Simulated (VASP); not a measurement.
```
CELL_PARAMETERS angstrom
      5.03102     0.00000     0.00000
      0.00000     5.03102     0.00000
      0.00000     0.00000     3.44776
ATOMIC_POSITIONS crystal
  Pb 0.00000 0.00000 0.00000
  Pb 0.50000 0.50000 0.50000
  O  0.30757 0.30757 0.00000
  O  0.80757 0.19243 0.50000
  O  0.19243 0.80757 0.50000
  O  0.69243 0.69243 0.00000
```

The numbers are results of revTPSS meta-GGA, VASP's PBE PAW potentials (set 64) (plane waves; VASP), not measurements. Run with 520 eV cut-off, 5×5×7 Γ-centred mesh, tetrahedra with Blöchl corrections, potentials Pb_d O.

The cores are frozen, which limits the accuracy of field gradients.

### Question
Give the principal components of the electric field gradient (V/Å²) and the asymmetry η at each nucleus, ordered as |Vzz| ≥ |Vxx| ≥ |Vyy|, with η = (Vyy − Vxx)/Vzz.

### Answer

| atom | Vxx | Vyy | Vzz | η |
|---|---|---|---|---|
| Pb1 | -108.0 | -14.1 | 122.1 | 0.77 |
| Pb2 | -108.0 | -14.1 | 122.1 | 0.77 |
| O3 | 79.0 | 54.2 | -133.3 | 0.19 |
| O4 | 79.0 | 54.2 | -133.3 | 0.19 |
| O5 | 79.0 | 54.2 | -133.3 | 0.19 |
| O6 | 79.0 | 54.2 | -133.3 | 0.19 |

The compound is PbO2 in the rutile structure. It was relaxed first.
